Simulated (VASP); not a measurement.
```yaml
crystal:
  lattice:
    - [1.56993, -2.71920, 0.00000]
    - [1.56993, 2.71920, 0.00000]
    - [0.00000, 0.00000, 12.37245]
  atoms:
    - { symbol: Mo, position: [0.33333, 0.66667, 0.25000] }
    - { symbol: Mo, position: [0.66667, 0.33333, 0.75000] }
    - { symbol: S, position: [0.33333, 0.66667, 0.87596] }
    - { symbol: S, position: [0.66667, 0.33333, 0.37596] }
    - { symbol: S, position: [0.66667, 0.33333, 0.12404] }
    - { symbol: S, position: [0.33333, 0.66667, 0.62404] }
```

The numbers are results of PBEsol GGA, VASP's PBE PAW potentials (set 64) (plane waves; VASP), not measurements. Numerical set-up: 480 eV cut-off, 12×12×4 Γ-centred mesh, Gaussian smearing of 0.050 eV, potentials Mo_sv S.

Without a dispersion term in the relaxation, distances and binding between the weakly bound layers, chains or molecules are unreliable, and so is what depends on them.

Each row applies one change to this cell, which was relaxed at other settings and keeps the small stress of the first row; at a fixed cut-off the stress holds a Pulay part, so it need not integrate to ΔE exactly. Stress is in GPa, positive when the cell is compressed; gaps are those on the k-mesh, and 0.00 means metallic.

```
change                                            ΔE (meV/atom)         σxx         σyy         σzz  largest shear component, with its sign (GPa)  largest force (eV/Å)    gap (eV)
------------------------------------------------  -------------  ----------  ----------  ----------  --------------------------------------------  --------------------  ----------
none                                                        0.0        0.24        0.24        0.47                                          0.00                 0.006        0.90
isotropic strain of +0.5 % with the ions relaxed            0.3       -1.20       -1.20        0.19                                          0.00                 0.000        0.92
isotropic strain of -0.5 % with the ions relaxed            1.5        1.72        1.72        0.68                                          0.00                 0.000        0.88
isotropic strain of +1.0 % with the ions relaxed     (withheld)  (withheld)  (withheld)  (withheld)                                    (withheld)            (withheld)  (withheld)
isotropic strain of -1.0 % with the ions relaxed            4.8        3.32        3.32        1.03                                          0.00                 0.004        0.86
isotropic strain of +1.5 % with the ions relaxed            5.7       -3.83       -3.83       -0.13                                          0.00                 0.000        0.92
isotropic strain of -1.5 % with the ions relaxed           10.0        4.99        4.99        1.36                                          0.00                 0.000        0.83
isotropic strain of +2.0 % with the ions relaxed           10.7       -5.04       -5.04       -0.25                                          0.00                 0.000        0.84
isotropic strain of -2.0 % with the ions relaxed           17.1        6.76        6.76        1.81                                          0.00                 0.000        0.80
isotropic strain of +2.5 % with the ions relaxed           17.2       -6.19       -6.19       -0.34                                          0.00                 0.000        0.76
isotropic strain of -2.5 % with the ions relaxed           26.4        8.63        8.63        2.32                                          0.00                 0.000        0.77
isotropic strain of +3.0 % with the ions relaxed     (withheld)  (withheld)  (withheld)  (withheld)                                    (withheld)            (withheld)  (withheld)
isotropic strain of -3.0 % with the ions relaxed           37.9       10.62       10.62        2.92                                          0.00                 0.001        0.74
```

Q: Some entries are withheld; supply them.

A: 
- isotropic strain of +3.0 % with the ions relaxed, ΔE (meV/atom): 25.1
- isotropic strain of +3.0 % with the ions relaxed, σxx: -7.27
- isotropic strain of +3.0 % with the ions relaxed, σyy: -7.27
- isotropic strain of +3.0 % with the ions relaxed, σzz: -0.41
- isotropic strain of +3.0 % with the ions relaxed, largest shear component, with its sign (GPa): 0.00
- isotropic strain of +3.0 % with the ions relaxed, largest force (eV/Å): 0.001
- isotropic strain of +3.0 % with the ions relaxed, gap (eV): 0.68
- isotropic strain of +1.0 % with the ions relaxed, ΔE (meV/atom): 2.2
- isotropic strain of +1.0 % with the ions relaxed, σxx: -2.55
- isotropic strain of +1.0 % with the ions relaxed, σyy: -2.55
- isotropic strain of +1.0 % with the ions relaxed, σzz: 0.01
- isotropic strain of +1.0 % with the ions relaxed, largest shear component, with its sign (GPa): 0.00
- isotropic strain of +1.0 % with the ions relaxed, largest force (eV/Å): 0.000
- isotropic strain of +1.0 % with the ions relaxed, gap (eV): 0.94

Failed runs are left out, and for metals the shear rows, which the mesh's noise covers.

The compound is MoS2 in the 2H layered structure.
